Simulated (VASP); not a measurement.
Input:

```
TlBr
1.0
    3.91047     0.00000     0.00000
    0.00000     3.91047     0.00000
    0.00000     0.00000     3.91047
Tl Br
1 1
Direct
  0.00000   0.00000   0.00000
  0.50000   0.50000   0.50000
```

The numbers are results of PBEsol GGA, VASP's PBE PAW potentials (set 64) (plane waves; VASP), not measurements. Numerical set-up: 480 eV cut-off, 8×8×8 Γ-centred mesh, Gaussian smearing of 0.050 eV, potentials Tl_d Br.

Unless said otherwise, spin-orbit coupling is left out, though it shifts the bands of the heavy elements here.

Each row applies one change to this cell, which was relaxed at other settings and keeps the small stress of the first row; at a fixed cut-off the stress holds a Pulay part, so it need not integrate to ΔE exactly. Stress is in GPa, positive when the cell is compressed; gaps are those on the k-mesh, and 0.00 means metallic.

```csv
change,ΔE (meV/atom),σxx,σyy,σzz,"largest shear component, with its sign (GPa)",gap (eV)
none,0.0,0.07,0.07,0.07,0.00,1.58
shear strain γ_xy = +0.5 %,0.0,0.07,0.07,0.07,-0.05,1.58
shear strain γ_xy = -0.5 %,0.0,0.07,0.07,0.07,0.05,1.58
shear strain γ_xy = +1.0 %,0.1,0.07,0.07,0.07,-0.11,1.58
shear strain γ_xy = -1.0 %,0.1,0.07,0.07,0.07,0.11,1.58
shear strain γ_xy = +1.5 %,0.2,0.07,0.07,0.08,-0.16,1.58
shear strain γ_xy = -1.5 %,0.2,0.07,0.07,0.08,0.16,1.58
shear strain γ_xy = +2.0 %,0.4,0.08,0.08,0.09,-0.21,1.58
shear strain γ_xy = -2.0 %,0.4,0.08,0.08,0.09,0.21,1.58
shear strain γ_xy = +2.5 %,0.6,0.09,0.09,0.10,-0.27,1.57
shear strain γ_xy = -2.5 %,0.6,0.09,0.09,0.10,0.27,1.57
shear strain γ_xy = +3.0 %,0.9,0.10,0.10,0.11,-0.32,1.57
shear strain γ_xy = -3.0 %,0.9,0.10,0.10,0.11,0.32,1.57
```

Failed runs are left out, and for metals the shear rows, which the mesh's noise covers.

The compound is TlBr in the CsCl type structure.
